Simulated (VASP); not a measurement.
## TlSbS2 (distorted I-III-VI2 or I-V-VI2 ordering on rocksalt lattice): one PBE single-point calculation in two programs

```cif
data_structure
_symmetry_space_group_name_H-M 'P 1'
_symmetry_Int_Tables_number 1
_cell_length_a 7.8184
_cell_length_b 7.7215
_cell_length_c 7.7689
_cell_angle_alpha 30.403
_cell_angle_beta 30.156
_cell_angle_gamma 29.003
_cell_volume 102.79
loop_
_atom_site_label
_atom_site_type_symbol
_atom_site_fract_x
_atom_site_fract_y
_atom_site_fract_z
_atom_site_occupancy
Tl1 Tl 0.00120 0.96680 0.04340 1
Sb1 Sb 0.53880 0.48010 0.47280 1
S1 S 0.31120 0.21940 0.17170 1
S2 S 0.83130 0.75790 0.70100 1
```

Datasets and cutoffs are each program's own. VASP's cell holds 30 valence electrons and the unnamed code's 40. The unnamed code's stress includes a Pulay correction; VASP's doesn't.

Cutoffs: 520 eV in VASP, 420 eV in the unnamed code. k meshes: 6×6×6 and 6×6×6.

```json
{"": "gap between bands v and c on the k mesh", "VASP": "0.12 eV", "unnamed code": "0.12 eV"}
{"": "least direct gap on the k mesh", "VASP": "0.16 eV", "unnamed code": "0.16 eV"}
{"": "pressure", "VASP": "2.2 GPa", "unnamed code": "2.4 GPa"}
{"": "largest force", "VASP": "0.66 eV/Å", "unnamed code": "0.66 eV/Å"}
```

Forces (eV/Å), VASP:

```
atom      Fx      Fy      Fz
  Tl   0.063   0.318  -0.367
  Sb   0.001   0.009   0.664
   S  -0.283   0.067  -0.128
   S   0.219  -0.394  -0.168
```

unnamed code:

| atom | Fx | Fy | Fz |
| --- | --- | --- | --- |
| Tl | 0.063 | 0.316 | -0.367 |
| Sb | 0.000 | 0.005 | 0.660 |
| S | -0.283 | 0.070 | -0.112 |
| S | 0.220 | -0.391 | -0.181 |

Cost: the PBE single point behind this (4 atoms in its input) took 11 min on one MPI rank of Intel Xeon Platinum 8488C. Launch command: `mpirun -np 1 vasp_std`. The host was shared with other jobs.
